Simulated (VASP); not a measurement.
VASP runs on C (diamond with its atoms displaced, space group P-1) share one base input (HSE06 screened hybrid, plane waves, VASP's PBE PAW potentials (set 64)) and change the settings named in each case.

### KPOINTS
```
Automatic mesh
0
Gamma
  9 9 9
```

POSCAR:
```
C
1
    0.0000000000     1.7803750000     1.7803750000
    1.7803750000     0.0000000000     1.7803750000
    1.7803750000     1.7803750000     0.0000000000
C
2
Direct
  0.5034550000   0.5073730000   0.4927220000
  0.7465450000   0.7426270000   0.7572780000
```

**INCAR**
```
! general
SYSTEM    =  C
PREC      =  Accurate
ENCUT     =  400
LREAL     =  F   ! projection in real space or not
LASPH     =  T   ! aspherical one-centre terms
ISYM      =  3

! electronic loop
EDIFF     =  1E-6   ! SCF stop (eV)
NELM      =  100   ! most electronic steps
ALGO      =  Normal   ! blocked Davidson

! smearing
ISMEAR    =  0   ! Gaussian
SIGMA     =  0.01   ! width (eV)

! functional
GGA       =  PE
LHFCALC   =  T
AEXX      =  0.25
HFSCREEN  =  0.2   ! 1/Angstrom
PRECFOCK  =  Fast

! ions
ISIF      =  2   ! forces and stress, cell fixed

! output
LWAVE     =  F
LCHARG    =  F
```

POTCAR, in this order: C (PBE.64 set). Program: vasp_std.

```json
[
 {"change": "base run", "E(σ→0) (eV/atom)": "-10.5353", "pressure (GPa)": "-8.07", "largest force (eV/Å)": "1.665"},
 {"change": "AEXX removed, HFSCREEN removed, ISYM removed, LHFCALC removed, PRECFOCK removed", "E(σ→0) (eV/atom)": "-9.0803", "pressure (GPa)": "1.02", "largest force (eV/Å)": "1.534"},
 {"change": "HFRCUT = -1, HFSCREEN removed", "E(σ→0) (eV/atom)": "-11.0521", "pressure (GPa)": "-8.19", "largest force (eV/Å)": "1.672"},
 {"change": "KPOINTS 5×5×5 Γ-centred mesh", "E(σ→0) (eV/atom)": "-10.5185", "pressure (GPa)": "-8.00", "largest force (eV/Å)": "1.684"},
 {"change": "KPOINTS 6×6×6 Γ-centred mesh", "E(σ→0) (eV/atom)": "-10.5309", "pressure (GPa)": "-8.00", "largest force (eV/Å)": "1.671"},
 {"change": "KPOINTS 7×7×7 Γ-centred mesh", "E(σ→0) (eV/atom)": "-10.5343", "pressure (GPa)": "-8.01", "largest force (eV/Å)": "1.667"},
 {"change": "ENCUT = 240", "E(σ→0) (eV/atom)": "___", "pressure (GPa)": "___", "largest force (eV/Å)": "___"},
 {"change": "ENCUT = 460", "E(σ→0) (eV/atom)": "-10.5299", "pressure (GPa)": "-4.66", "largest force (eV/Å)": "1.664"},
 {"change": "EDIFF = 1E-03", "E(σ→0) (eV/atom)": "-10.5354", "pressure (GPa)": "-7.08", "largest force (eV/Å)": "1.664"}
]
```

Question: What belongs in the gaps?

Answer: 
- ENCUT = 240, E(σ→0) (eV/atom): -10.6543
- ENCUT = 240, pressure (GPa): -59.35
- ENCUT = 240, largest force (eV/Å): 1.806

Energies of different potentials or functionals have different zeros.  At this cut-off the pressure may carry a Pulay error.

The structure comes from a computed database's C entry; how it stands against other phases isn't given here. The cell was not relaxed at this level, its atoms were moved at random.
